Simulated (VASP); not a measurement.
Method: vdW-DF2, VASP's PBE PAW potentials (set 64) (plane waves; VASP).

A VASP calculation is set up with these files.

INCAR:
```
SYSTEM = HgSe
PREC = Accurate
ENCUT = 520
EDIFF = 1E-7
NELM = 100
ALGO = Normal
LREAL = .FALSE.
LASPH = .TRUE.
ISMEAR = 1
SIGMA = 0.1
GGA = ML
ZAB_VDW = -1.8867
LUSE_VDW = .TRUE.
AGGAC = 0.0
LMAXMIX = 6
LWAVE = .FALSE.
LCHARG = .FALSE.
ISIF = 2
```

**KPOINTS**
```
Automatic mesh
0
gamma
10 10 10
```

### POSCAR
```
HgSe
1
    0.0000000000     3.2756748034     3.2756748034
    3.2756748034     0.0000000000     3.2756748034
    3.2756748034     3.2756748034     0.0000000000
Hg Se
1 1
Direct
  0.0000000000   0.0000000000   0.0000000000
  0.2500000000   0.2500000000   0.2500000000
```

POTCAR, in this order: Hg Se (PBE.64 set). Program: vasp_std.

Output

**OUTCAR**
```
 ion  position               nearest neighbor table
   1  0.000  0.000  0.000-   2 2.84   2 2.84   2 2.84   2 2.84
   2  0.250  0.250  0.250-   1 2.84   1 2.84   1 2.84   1 2.84
  LATTYP: Found a face centered cubic cell.
 ALAT       =     6.5513496068
 Subroutine PRICEL returns:
 Original cell was already a primitive cell.
 Subroutine GETGRP returns: Found 24 space group operations
The static configuration has the point symmetry T_d .
The dynamic configuration has the point symmetry T_d .
 Subroutine INISYM returns: Found 24 space group operations
 Subroutine IBZKPT returns following result:
 Found     47 irreducible k-points:

 Following reciprocal coordinates:
            Coordinates               Weight
  0.000000  0.000000  0.000000      1.000000
  0.100000  0.000000  0.000000      8.000000
  0.200000  0.000000  0.000000      8.000000
  0.300000  0.000000  0.000000      8.000000
  0.400000  0.000000  0.000000      8.000000
  0.500000  0.000000  0.000000      4.000000
  0.100000  0.100000  0.000000      6.000000
  0.200000  0.100000  0.000000     24.000000
  0.300000  0.100000  0.000000     24.000000
  0.400000  0.100000  0.000000     24.000000
  0.500000  0.100000  0.000000     24.000000
 -0.400000  0.100000  0.000000     24.000000
 -0.300000  0.100000  0.000000     24.000000
 -0.200000  0.100000  0.000000     24.000000
 -0.100000  0.100000  0.000000     12.000000
  0.200000  0.200000  0.000000      6.000000
  0.300000  0.200000  0.000000     24.000000
  0.400000  0.200000  0.000000     24.000000
  0.500000  0.200000  0.000000     24.000000
 -0.400000  0.200000  0.000000     24.000000
 -0.300000  0.200000  0.000000     24.000000
 -0.200000  0.200000  0.000000     12.000000
  0.300000  0.300000  0.000000      6.000000
  0.400000  0.300000  0.000000     24.000000
  0.500000  0.300000  0.000000     24.000000
 -0.400000  0.300000  0.000000     24.000000
 -0.300000  0.300000  0.000000     12.000000
  0.400000  0.400000  0.000000      6.000000
  0.500000  0.400000  0.000000     24.000000
 -0.400000  0.400000  0.000000     12.000000
  0.500000  0.500000  0.000000      3.000000
  0.300000  0.200000  0.100000     24.000000
  0.400000  0.200000  0.100000     48.000000
  0.500000  0.200000  0.100000     48.000000
 -0.400000  0.200000  0.100000     24.000000
  0.400000  0.300000  0.100000     24.000000
  0.500000  0.300000  0.100000     48.000000
 -0.400000  0.300000  0.100000     48.000000
 -0.300000  0.300000  0.100000     48.000000
 -0.200000  0.300000  0.100000     24.000000
   k-points           NKPTS =     47   k-points in BZ     NKDIM =     47   number of bands    NBANDS=     13
   number of dos      NEDOS =    301   number of ions     NIONS =      2
   total plane-waves  NPLWV =  46656
   dimension x,y,z NGX =    36 NGY =   36 NGZ =   36
   dimension x,y,z NGXF=    72 NGYF=   72 NGZF=   72
   ions per type =               1   1
   PREC   = accura    normal or accurate (medium, high low for compatibility)
   ISTART =      0    job   : 0-new  1-cont  2-samecut
   ICHARG =      2    charge: 1-file 2-atom 10-const
   ISPIN  =      1    spin polarized calculation?
   LNONCOLLINEAR =      F non collinear calculations
   LSORBIT =      F    spin-orbit coupling
   INIWAV =      1    electr: 0-lowe 1-rand  2-diag
   ENCUT  =  520.0 eV  38.22 Ry    6.18 a.u.   8.61  8.61  8.61*2*pi/ulx,y,z
   NELM   =    100;   NELMIN=  2; NELMDL= -5     # of ELM steps
   EDIFF  = 0.1E-06   stopping-criterion for ELM
   LREAL  =      F    real-space projection
   NLSPLINE    = F    spline interpolate recip. space projectors
   LMAXMIX     =    6 max onsite mixed and CHGCAR
...
```

### OSZICAR
```
       N       E                     dE             d eps       ncg     rms          rms(c)
DAV:   1     0.116237024765E+03    0.11624E+03   -0.81778E+03  1230   0.119E+03
DAV:   2     0.572615963377E+01   -0.11051E+03   -0.10460E+03  1367   0.271E+02
DAV:   3     0.276720499215E+00   -0.54494E+01   -0.54120E+01  1417   0.609E+01
DAV:   4     0.242194108347E+00   -0.34526E-01   -0.34515E-01  1317   0.509E+00
DAV:   5     0.241981410886E+00   -0.21270E-03   -0.21269E-03  1422   0.385E-01    0.439E+00
DAV:   6     0.638612068127E+00    0.39663E+00   -0.92167E-01  1767   0.132E+01    0.376E+00
DAV:   7     0.638768520836E+00    0.15645E-03   -0.11916E-01  1247   0.280E+00    0.202E+00
DAV:   8     0.639198073914E+00    0.42955E-03   -0.11132E-02  1372   0.137E+00    0.155E-01
DAV:   9     0.639335457289E+00    0.13738E-03   -0.15271E-03  1442   0.519E-01    0.477E-02
DAV:  10     0.639270872592E+00   -0.64585E-04   -0.18721E-04  1252   0.146E-01    0.327E-02
DAV:  11     0.639261419042E+00   -0.94535E-05   -0.15693E-05  1297   0.449E-02    0.763E-03
DAV:  12     0.639260240894E+00   -0.11781E-05   -0.32777E-06  1342   0.186E-02    0.232E-03
DAV:  13     0.639260357923E+00    0.11703E-06   -0.82439E-08   905   0.264E-03    0.770E-04
DAV:  14     0.639260535460E+00    0.17754E-06   -0.33438E-08   736   0.231E-03    0.254E-04
DAV:  15     0.639260527775E+00   -0.76843E-08   -0.42984E-09   651   0.772E-04
   1 F= 0.63926053E+00 E0= 0.63919442E+00  d E =0.198338E-03
```

**OUTCAR**
```
------------------------ aborting loop because EDIFF is reached ----------------------------------------
  FORCE on cell =-STRESS in cart. coord.  units (eV):
  Direction    XX          YY          ZZ          XY          YZ          ZX
  --------------------------------------------------------------------------------------
  Total       -0.3980336     -0.3980336     -0.3980336      0.0000000      0.0000000      0.0000000
  in kB       -9.0718934     -9.0718934     -9.0718934      0.0000000      0.0000000      0.0000000
  external PRESSURE =      -9.0718934 kB  Pullay stress =       0.0000000 kB
  volume of cell :       70.30
      direct lattice vectors                 reciprocal lattice vectors
     0.000000000  3.275674803  3.275674803    -0.152640305  0.152640305  0.152640305
     3.275674803  0.000000000  3.275674803     0.152640305 -0.152640305  0.152640305
     3.275674803  3.275674803  0.000000000     0.152640305  0.152640305 -0.152640305
  FREE ENERGIE OF THE ION-ELECTRON SYSTEM (eV)
  ---------------------------------------------------
  free  energy   TOTEN  =         0.6392605278 eV

  energy  without entropy=        0.6390621898  energy(sigma->0) =        0.63919442
```
(Selected blocks of OUTCAR.)

File OUTCAR:
```
 val. band max:       -0.1457880512   @ k =   0.0000   0.0000   0.0000

 cond. band min:       0.1217390266   @ k =   0.1000   0.0000   0.0000


 Fermi energy:        -0.1345501605

 k-point     1 :       0.0000    0.0000    0.0000
  band No.  band energies     occupation
      1     -12.4308      2.00000
      2      -6.2351      2.00000
      3      -6.2351      2.00000
      4      -6.2351      2.00000
      5      -5.8263      2.00000
      6      -5.8263      2.00000
      7      -1.5705      2.00000
      8      -0.1458      1.18888
      9      -0.1458      1.18888
     10      -0.1458      1.18888
     11       5.4761      0.00000
     12       5.4761      0.00000
     13       5.4761      0.00000

 k-point     2 :       0.1000    0.0000    0.0000
  band No.  band energies     occupation
      1     -12.4066      2.00000
      2      -6.2232      2.00000
      3      -6.2232      2.00000
      4      -6.2166      2.00000
      5      -5.8270      2.00000
      6      -5.8270      2.00000
      7      -1.9319      2.00000
      8      -0.2098      1.95355
      9      -0.2098      1.95355
     10       0.1217     -0.00174
     11       5.1288      0.00000
     12       5.5773      0.00000
     13       5.5773      0.00000

 k-point     3 :       0.2000    0.0000    0.0000
  band No.  band energies     occupation
      1     -12.3425      2.00000
      2      -6.1939      2.00000
      3      -6.1939      2.00000
      4      -6.1491      2.00000
      5      -5.8267      2.00000
      6      -5.8267      2.00000
      7      -2.6386      2.00000
      8      -0.3701      2.00432
      9      -0.3701      2.00432
     10       0.5065     -0.00000
     11       4.8644      0.00000
     12       5.8020      0.00000
     13       5.8020      0.00000

 k-point     4 :       0.3000    0.0000    0.0000
  band No.  band energies     occupation
      1     -12.2615      2.00000
      2      -6.1620      2.00000
      3      -6.1620      2.00000
...
```

Unless said otherwise, spin-orbit coupling is left out, though it shifts the bands of the heavy elements here.

The compound is HgSe in the zinc blende structure. This cell is one point of a volume scan, at 1.03 of the reference volume.
